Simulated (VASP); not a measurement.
# LaAs (Fm-3m) in VASP: single point with PBEsol

Aim: the single point of LaAs with PBEsol.

All numbers are computed with VASP 6.6.1; they aren't measurements. Logs are shortened: lines on timing, memory, paths and dates and some standing lists are left out, and cuts for length are marked.

**1. The cell of the first run**

The structure is cubic, space group Fm-3m (No. 225). The conventional cell has a = 6.179 Å, b = 6.179 Å, c = 6.179 Å, α = 90.00°, β = 90.00°, γ = 90.00°. Within 4.1 Å of La (site symmetry m-3m) lie 6 As at 3.09 Å. Within 4.1 Å of As (site symmetry m-3m) lie 6 La at 3.09 Å.

**2. Single point, PBEsol**

Contents of INCAR:

```
PREC = Accurate
ENCUT = 520
EDIFF = 1E-6
ISMEAR = 0
SIGMA = 0.05
LREAL = False
LASPH = True
NELM = 60
ALGO = Normal
ISIF = 2
LWAVE = False
LCHARG = True
GGA = PS
LELF = True
LVHAR = True
NBANDS = 15
```

Contents of KPOINTS:

```
regular mesh
0
Gamma
  10 10 10
```

Contents of POSCAR:

```
LaAs
1.0
    0.0000000000      3.0893393176      3.0893393176
    3.0893393176      0.0000000000      3.0893393176
    3.0893393176      3.0893393176      0.0000000000
La As
1 1
Direct
    0.5000000000      0.5000000000      0.5000000000
    0.0000000000      0.0000000000      0.0000000000
```

Potentials or basis: VASP PAW PBE potentials, release 64 (La, As).

Started as:

```console
$ cat potpaw_PBE.64/La/POTCAR potpaw_PBE.64/As/POTCAR > POTCAR
$ mpirun -np 1 vasp_std > vasp.out
```

OUTCAR:

```text
PREC = Accurate
   ENCUT = 520
   EDIFF = 1E-6
   ISMEAR = 0
   LREAL = False
   LASPH = True
   NELM = 60
   ISIF = 2
   GGA = PS

 ion  position               nearest neighbor table
   1  0.500  0.500  0.500-   2 3.09   2 3.09   2 3.09   2 3.09   2 3.09   2 3.09
   2  0.000  0.000  0.000-   1 3.09   1 3.09   1 3.09   1 3.09   1 3.09   1 3.09

  LATTYP: Found a face centered cubic cell.
 ALAT       =     6.1786786352

  Lattice vectors:

 A1 = (   0.0000000000,   3.0893393176,   3.0893393176)
 A2 = (   3.0893393176,   0.0000000000,   3.0893393176)
 A3 = (   3.0893393176,   3.0893393176,   0.0000000000)

Analysis of symmetry for initial positions (statically):
=====================================================================
 Subroutine PRICEL returns:
 Original cell was already a primitive cell.

 Routine SETGRP: Setting up the symmetry group for a
 face centered cubic supercell.

 Subroutine GETGRP returns: Found 48 space group operations
 (whereof 48 operations were pure point group operations)
 out of a pool of 48 trial point group operations.

The static configuration has the point symmetry O_h .

Analysis of symmetry for dynamics (positions and initial velocities):
=====================================================================
 Subroutine PRICEL returns:
 Original cell was already a primitive cell.

 Routine SETGRP: Setting up the symmetry group for a
 face centered cubic supercell.

 Subroutine GETGRP returns: Found 48 space group operations
 (whereof 48 operations were pure point group operations)
 out of a pool of 48 trial point group operations.

The dynamic configuration has the point symmetry O_h .

 Subroutine INISYM returns: Found 48 space group operations
 (whereof 48 operations are pure point group operations),
 and found     1 'primitive' translations

----------------------------------------------------------------------------------------

                                     Primitive cell

  volume of cell :      58.9694

  direct lattice vectors                    reciprocal lattice vectors
     0.000000000  3.089339318  3.089339318    -0.161846903  0.161846903  0.161846903
     3.089339318  0.000000000  3.089339318     0.161846903 -0.161846903  0.161846903
     3.089339318  3.089339318  0.000000000     0.161846903  0.161846903 -0.161846903

  length of vectors
     4.368985562  4.368985562  4.368985562     0.280327059  0.280327059  0.280327059

  position of ions in fractional coordinates (direct lattice)
     0.500000000  0.500000000  0.500000000
     0.000000000  0.000000000  0.000000000

  ion indices of the primitive-cell ions
   primitive index   ion index
                 1           1
                 2           2

----------------------------------------------------------------------------------------

 KPOINTS: regular mesh

Automatic generation of k-mesh.
 Grid dimensions read from file:
 generate k-points for:   10   10   10

 Generating k-lattice:

  Cartesian coordinates                     Fractional coordinates (reciprocal lattice)
    -0.016184690  0.016184690  0.016184690     0.100000000  0.000000000  0.000000000
     0.016184690 -0.016184690  0.016184690     0.000000000  0.100000000  0.000000000
     0.016184690  0.016184690 -0.016184690     0.000000000  0.000000000  0.100000000

  Length of vectors
     0.028032706  0.028032706  0.028032706

  Shift w.r.t. Gamma in fractional coordinates (k-lattice)
     0.000000000  0.000000000  0.000000000

 Subroutine IBZKPT returns following result:
 ===========================================

 Found     47 irreducible k-points:

 Following reciprocal coordinates:
            Coordinates               Weight
  0.000000  0.000000  0.000000      1.000000
  0.100000  0.000000  0.000000      8.000000
  0.200000  0.000000  0.000000      8.000000
  0.300000  0.000000  0.000000      8.000000
  0.400000  0.000000  0.000000      8.000000
  0.500000  0.000000  0.000000      4.000000
[... 16 lines left out ...]
  0.300000  0.300000  0.000000      6.000000
  0.400000  0.300000  0.000000     24.000000
 [... further k-points ...]
   k-points           NKPTS =     47   k-points in BZ     NKDIM =     47   number of bands    NBANDS=     15
   number of dos      NEDOS =    301   number of ions     NIONS =      2
   total plane-waves  NPLWV =  32768
   dimension x,y,z NGX =    32 NGY =   32 NGZ =   32
   dimension x,y,z NGXF=    64 NGYF=   64 NGZF=   64
   ions per type =               1   1
   NGX,Y,Z   is equivalent  to a cutoff of  12.18, 12.18, 12.18 a.u.
   NGXF,Y,Z  is equivalent  to a cutoff of  24.35, 24.35, 24.35 a.u.
 SYSTEM =  unknown system
   PREC   = accura    normal or accurate (medium, high low for compatibility)
   ISTART =      0    job   : 0-new  1-cont  2-samecut
   ICHARG =      2    charge: 1-file 2-atom 10-const
   ISPIN  =      1    spin polarized calculation?
   LNONCOLLINEAR =      F non collinear calculations
   LSORBIT =      F    spin-orbit coupling
   LASPH  =      T    aspherical Exc in radial PAW
   ENCUT  =  520.0 eV  38.22 Ry    6.18 a.u.   8.12  8.12  8.12*2*pi/ulx,y,z
   NELM   =     60;   NELMIN=  2; NELMDL= -5     # of ELM steps
   EDIFF  = 0.1E-05   stopping-criterion for ELM
   LREAL  =      F    real-space projection
   EDIFFG = 0.1E-04   stopping-criterion for IOM
   NSW    =      0    number of steps for IOM
   IBRION =     -1    ionic relax: 0-MD 1-quasi-New 2-CG
   NFREE  =      0    steps in history (QN), initial steepest desc. (CG)
   ISIF   =      2    stress and relaxation
   ISYM   =      2    0-nonsym 1-usesym 2-fastsym
   POTIM  = 0.5000    time-step for ionic-motion
   TEBEG  =    0.0;   TEEND  =   0.0 temperature during run
   PSTRESS=    0.0 pullay stress
   NELECT =      16.0000    total number of electrons
   NUPDOWN=      -1.0000    fix difference up-down
   EMIN   =  10.00;   EMAX   =-10.00  energy-range for DOS
   EFERMI =   0.00;   METHOD = LEGACY
   ISMEAR =     0;   SIGMA  =   0.05  broadening in eV -4-tet -1-fermi 0-gaus
   EFERMI_NEDOS =   21; number of points for ismear=-14 and -15
   IALGO  =     38    algorithm
   IMIX   =      4    mixing-type and parameters
     AMIX     =   0.40;   BMIX     =  1.00
     AMIX_MAG =   1.60;   BMIX_MAG =  1.00
  volume/ion in A,a.u.               =      29.48       198.97
  Fermi-wavevector in a.u.,A,eV,Ry     =   1.059837  2.002802 15.282815  1.123255
  Thomas-Fermi vector in A             =   2.195197
   LORBIT       =      0    0 simple, 1 ext, 2 COOP (PROOUT), +10 PAW based schemes
   GGA     = PS    functional components
   LHFCALC =     F    Hartree Fock is set to
   AEXX    =    0.0000 exact exchange contribution
   IVDW    =     0    specifies the selected vdW correction
   LEPSILON=     F    determine dielectric tensor
   LRPA    =     F    only Hartree local field effects (RPA)
 non-spin polarized calculation
 Gauss-broadening in eV      SIGMA  =   0.05
  energy-cutoff  :      520.00
  volume of cell :       58.97
 maximum number of plane-waves:      1604
   NGX = 17   NGY = 17   NGZ = 17

 number of electron      16.0000001 magnetization

 Free energy of the ion-electron system (eV)
  ---------------------------------------------------
  ext. energy  EPLUGINS =         0.00000000
  ---------------------------------------------------
  free energy    TOTEN  =       -13.52050254 eV

  energy without entropy =      -13.52004016  energy(sigma->0) =      -13.52027135

 E-fermi :   5.7157     XC(G=0):  -9.7210

 val. band max:        5.7016601191   @ k =   0.1000   0.1000   0.0000
 cond. band min:       5.8721011562   @ k =   0.0000   0.0000   0.0000
 fundamental gap:      0.1704410371
 Fermi energy:         5.7156727616

 k-point     1 :       0.0000    0.0000    0.0000
  band No.  band energies     occupation
      1     -26.3109      2.00000
      2      -9.8678      2.00000
      3      -9.8678      2.00000
      4      -9.8678      2.00000
      5      -4.0945      2.00000
      6       5.8721      0.00001
      7       5.8721      0.00001
      8       5.8721      0.00001
      9       7.3633      0.00000
     10       7.3633      0.00000
     11       7.3633      0.00000
     12       8.1630      0.00000
     13       8.2483      0.00000
     14       8.2483      0.00000
     15       8.6737      0.00000

 k-point     2 :       0.1000    0.0000    0.0000
  band No.  band energies     occupation
      1     -26.3075      2.00000
      2      -9.9298      2.00000
      3      -9.8710      2.00000
      4      -9.8710      2.00000
      5      -3.9766      2.00000
      6       5.3340      2.00000
      7       5.5630      1.99998
      8       5.5630      1.99998
      9       7.3717      0.00000
     10       7.4963      0.00000
     11       7.4963      0.00000
     12       8.2938      0.00000
     13       8.3800      0.00000
     14       8.3800      0.00000
     15       8.6749      0.00000

 k-point     3 :       0.2000    0.0000    0.0000
  band No.  band energies     occupation
      1     -26.2986      2.00000
      2     -10.0842      2.00000
      3      -9.8796      2.00000
      4      -9.8796      2.00000
      5      -3.6671      2.00000
      6       4.3552      2.00000
      7       4.9949      2.00000
      8       4.9949      2.00000
      9       7.4125      0.00000
     10       7.8018      0.00000
     11       7.8018      0.00000
     12       8.4764      0.00000
     13       8.4946      0.00000
     14       8.4946      0.00000
     15       8.6779      0.00000

 k-point     4 :       0.3000    0.0000    0.0000
  band No.  band energies     occupation
      1     -26.2876      2.00000
      2     -10.2612      2.00000
      3      -9.8901      2.00000
      4      -9.8901      2.00000
      5      -3.2758      2.00000
      6       3.4510      2.00000
      7       4.4966      2.00000
      8       4.4966      2.00000
      9       7.6014      0.00000
     10       8.1122      0.00000
     11       8.1122      0.00000
     12       8.5380      0.00000
     13       8.5380      0.00000
     14       8.5767      0.00000
     15       8.6817      0.00000
[... 307 lines left out ...]
 k-point    22 :      -0.2000    0.2000    0.0000
  band No.  band energies     occupation
      1     -26.2838      2.00000
      2     -10.2271      2.00000
      3      -9.9883      2.00000
      4      -9.8821      2.00000
      5      -3.2795      2.00000
      6       3.4008      2.00000
      7       4.3264      2.00000
      8       4.8645      2.00000
      9       7.7278      0.00000
     10       7.9304      0.00000
     11       8.3177      0.00000
     12       8.4152      0.00000
     13       8.5615      0.00000
     14       8.5768      0.00000
     15       8.6638      0.00000

 k-point    23 :       0.3000    0.3000    0.0000
  band No.  band energies     occupation
      1     -26.2800      2.00000
      2     -10.1781      2.00000
      3      -9.9717      2.00000
      4      -9.9717      2.00000
      5      -3.5433      2.00000
      6       3.6845      2.00000
      7       5.4536      2.00000
      8       5.4536      2.00000
      9       6.0196      0.00000
     10       8.3830      0.00000
     11       8.4119      0.00000
     12       8.4119      0.00000
     13       8.4427      0.00000
     14       8.5609      0.00000
     15       8.9288      0.00000

 k-point    24 :       0.4000    0.3000    0.0000
  band No.  band energies     occupation
      1     -26.2729      2.00000
      2     -10.2317      2.00000
      3     -10.0025      2.00000
      4      -9.9872      2.00000
      5      -3.5173      2.00000
      6       3.8407      2.00000
      7       5.0462      2.00000
      8       5.2943      2.00000
      9       6.2363      0.00000
     10       8.3947      0.00000
     11       8.4243      0.00000
     12       8.4707      0.00000
     13       8.4747      0.00000
     14       8.5896      0.00000
     15       8.8036      0.00000

 [... further k-points ...]
[... 5 lines left out ...]
  --------------------------------------------------------------------------------------
  -------------------------------------------------------------------------------------
  Total       -0.8118599     -0.8118599     -0.8118599      0.0000000     -0.0000000      0.0000000
  in kB      -22.0579341    -22.0579341    -22.0579341      0.0000000     -0.0000000      0.0000000
  external PRESSURE =     -22.0579341 kB  Pullay stress =       0.0000000 kB

 VOLUME and BASIS-vectors are now :
 -----------------------------------------------------------------------------
  energy-cutoff  :      520.00
  volume of cell :       58.97
      direct lattice vectors                 reciprocal lattice vectors
     0.000000000  3.089339318  3.089339318    -0.161846903  0.161846903  0.161846903
     3.089339318  0.000000000  3.089339318     0.161846903 -0.161846903  0.161846903
     3.089339318  3.089339318  0.000000000     0.161846903  0.161846903 -0.161846903

 POSITION                                       TOTAL-FORCE (eV/Angst)
 -----------------------------------------------------------------------------------
      3.08934      3.08934      3.08934        -0.000000     -0.000000      0.000000
      0.00000      0.00000      0.00000         0.000000      0.000000      0.000000
 -----------------------------------------------------------------------------------
    total drift:                                0.000000     -0.000000      0.000000

  FREE ENERGIE OF THE ION-ELECTRON SYSTEM (eV)
  ---------------------------------------------------
  free  energy   TOTEN  =       -13.5205025357 eV

  energy  without entropy=      -13.5200401641  energy(sigma->0) =      -13.52027135
```

It took 54 s on 1 thread of Intel Xeon 8259CL, shared host; peak memory 0.22 GiB.

Results:

```yaml
Free_energy: -13.5205 eV
Pressure: -2.2 GPa
Band_gap_on_the_k_mesh: zero (bands 8 and 9 overlap by 0.29 eV)
```

Caveat: semilocal functionals underestimate gaps, and a narrow one can read as zero; the PAW data sets were made with another functional, which shifts forces and pressure a little; spin-orbit coupling is left out, which moves the levels of the heavy elements.

The gap in the log of VASP goes by the Fermi energy; the results here count the filled bands.